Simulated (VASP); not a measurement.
OSZICAR of a VASP run on Sn:

**OSZICAR**
```
       N       E                     dE             d eps       ncg     rms          rms(c)
DAV:   1     0.216257815930E+04    0.21626E+04   -0.97527E+04  3528   0.162E+03
DAV:   2     0.268780995474E+03   -0.18938E+04   -0.18493E+04  3344   0.438E+02
DAV:   3    -0.358824102307E+02   -0.30466E+03   -0.29582E+03  3570   0.197E+02
DAV:   4    -0.579939787175E+02   -0.22112E+02   -0.21751E+02  3584   0.566E+01
DAV:   5    -0.588410910754E+02   -0.84711E+00   -0.84548E+00  4016   0.100E+01    0.795E+00
DAV:   6    -0.585856167876E+02    0.25547E+00   -0.54205E-01  4168   0.816E+00    0.452E+00
DAV:   7    -0.587926630648E+02   -0.20705E+00   -0.11124E+00  3752   0.271E+01    0.187E+00
DAV:   8    -0.584082733725E+02    0.38439E+00   -0.76674E-01  3730   0.758E+00    0.479E-01
DAV:   9    -0.584443115727E+02   -0.36038E-01   -0.36192E-01  3744   0.294E+00    0.538E-01
DAV:  10    -0.584455469185E+02   -0.12353E-02   -0.22677E-02  4160   0.902E-01    0.488E-01
DAV:  11    -0.584455474655E+02   -0.54700E-06   -0.28564E-03  3736   0.393E-01    0.368E-01
DAV:  12    -0.584474762291E+02   -0.19288E-02   -0.11842E-02  3496   0.613E-01    0.166E-01
DAV:  13    -0.584474954141E+02   -0.19185E-04   -0.18971E-03  3640   0.352E-01    0.118E-01
DAV:  14    -0.584475549460E+02   -0.59532E-04   -0.43344E-04  3864   0.964E-02    0.935E-02
DAV:  15    -0.584477567232E+02   -0.20178E-03   -0.33984E-04  3464   0.329E-01    0.265E-02
DAV:  16    -0.584479746417E+02   -0.21792E-03   -0.27492E-04  3432   0.126E-01    0.313E-02
DAV:  17    -0.584481322514E+02   -0.15761E-03   -0.18708E-04  3704   0.244E-01    0.213E-02
DAV:  18    -0.584482801014E+02   -0.14785E-03   -0.70588E-05  3340   0.155E-01    0.171E-02
DAV:  19    -0.584484341058E+02   -0.15400E-03   -0.37821E-05  2386   0.930E-02    0.562E-03
DAV:  20    -0.584484889647E+02   -0.54859E-04   -0.13281E-05  2312   0.223E-02    0.858E-03
DAV:  21    -0.584485003528E+02   -0.11388E-04   -0.20815E-06  2136   0.166E-02    0.452E-03
DAV:  22    -0.584485147211E+02   -0.14368E-04   -0.20268E-06  2132   0.206E-02    0.155E-03
DAV:  23    -0.584485213387E+02   -0.66176E-05   -0.24341E-06  2064   0.133E-02
   1 F= -.58448521E+02 E0= -.58446035E+02  d E =-.584485E+02
       N       E                     dE             d eps       ncg     rms          rms(c)
DAV:   1    -0.584490346714E+02   -0.51995E-03   -0.14238E+00  3570   0.306E+00    0.239E-01
DAV:   2    -0.584535376203E+02   -0.45029E-02   -0.45478E-02  4384   0.794E-01    0.685E-02
DAV:   3    -0.584536120881E+02   -0.74468E-04   -0.79414E-04  4042   0.188E-01    0.593E-02
DAV:   4    -0.584536265121E+02   -0.14424E-04   -0.91444E-05  3414   0.141E-01    0.394E-02
DAV:   5    -0.584536279335E+02   -0.14214E-05   -0.28147E-05  2284   0.119E-01
   2 F= -.58453628E+02 E0= -.58451052E+02  d E =-.510659E-02
       N       E                     dE             d eps       ncg     rms          rms(c)
DAV:   1    -0.584538613018E+02   -0.23479E-03   -0.65254E-01  3578   0.207E+00    0.156E-01
DAV:   2    -0.584559277743E+02   -0.20665E-02   -0.20882E-02  4372   0.533E-01    0.504E-02
DAV:   3    -0.584559611515E+02   -0.33377E-04   -0.35460E-04  4170   0.130E-01    0.438E-02
DAV:   4    -0.584559687237E+02   -0.75722E-05   -0.40018E-05  2988   0.925E-02
   3 F= -.58455969E+02 E0= -.58453370E+02  d E =-.744738E-02
       N       E                     dE             d eps       ncg     rms          rms(c)
DAV:   1    -0.584495912251E+02    0.63699E-02   -0.26017E+00  3586   0.414E+00    0.311E-01
DAV:   2    -0.584577987038E+02   -0.82075E-02   -0.82968E-02  4384   0.109E+00    0.103E-01
DAV:   3    -0.584579519184E+02   -0.15321E-03   -0.17287E-03  3866   0.345E-01    0.838E-02
DAV:   4    -0.584579854797E+02   -0.33561E-04   -0.24657E-04  3868   0.248E-01    0.620E-02
DAV:   5    -0.584579803575E+02    0.51222E-05   -0.83126E-05  3278   0.182E-01
   4 F= -.58457980E+02 E0= -.58455366E+02  d E =-.945902E-02
       N       E                     dE             d eps       ncg     rms          rms(c)
DAV:   1    -0.584574532677E+02    0.53221E-03   -0.12285E-01  3572   0.904E-01    0.806E-02
DAV:   2    -0.584578426496E+02   -0.38938E-03   -0.39260E-03  4366   0.236E-01    0.143E-02
DAV:   3    -0.584578489799E+02   -0.63303E-05   -0.79570E-05  3330   0.491E-02    0.126E-02
DAV:   4    -0.584578489749E+02    0.49949E-08   -0.77252E-06  2010   0.510E-02
   5 F= -.58457849E+02 E0= -.58455232E+02  d E =-.932764E-02
       N       E                     dE             d eps       ncg     rms          rms(c)
DAV:   1    -0.584578109775E+02    0.38002E-04   -0.43980E-02  3550   0.540E-01    0.476E-02
DAV:   2    -0.584579505208E+02   -0.13954E-03   -0.14107E-03  4412   0.139E-01    0.861E-03
DAV:   3    -0.584579524845E+02   -0.19637E-05   -0.18000E-05  1996   0.201E-02    0.637E-03
DAV:   4    -0.584579531546E+02   -0.67010E-06   -0.40750E-06  1802   0.318E-02
   6 F= -.58457953E+02 E0= -.58455340E+02  d E =-.943182E-02
       N       E                     dE             d eps       ncg     rms          rms(c)
DAV:   1    -0.584576255785E+02    0.32691E-03   -0.40092E-01  3606   0.169E+00    0.122E-01
DAV:   2    -0.584588997710E+02   -0.12742E-02   -0.12782E-02  4400   0.432E-01    0.368E-02
DAV:   3    -0.584589179794E+02   -0.18208E-04   -0.18726E-04  4248   0.697E-02    0.338E-02
DAV:   4    -0.584589201188E+02   -0.21393E-05   -0.17139E-05  2096   0.597E-02
   7 F= -.58458920E+02 E0= -.58456309E+02  d E =-.966964E-03
```

Question: Which electronic solver shows in the log?

Answer: It is blocked Davidson (ALGO = Normal, or the opening steps of other solvers). The INCAR had ALGO = Normal.

Question: Can the final energy be trusted as converged?

Answer: The calculation finished and met its thresholds. It stopped with EDIFF = 1E-5, NELM = 100, NSW = 50 and EDIFFG = -0.03 after 7 ionic steps (PBE GGA, plane waves, VASP's PBE PAW potentials (set 64)).

The cell is a thin slab with vacuum, built from Sn (diamond, grey tin, stable below 13 °C): (110) face, unreconstructed. Symmetry kept the two atoms of each surface layer at the same height, so a buckled surface, which may lie lower, was not tried. Meeting the thresholds doesn't test for that, nor for the k-mesh (4×6×1) or the cutoff.
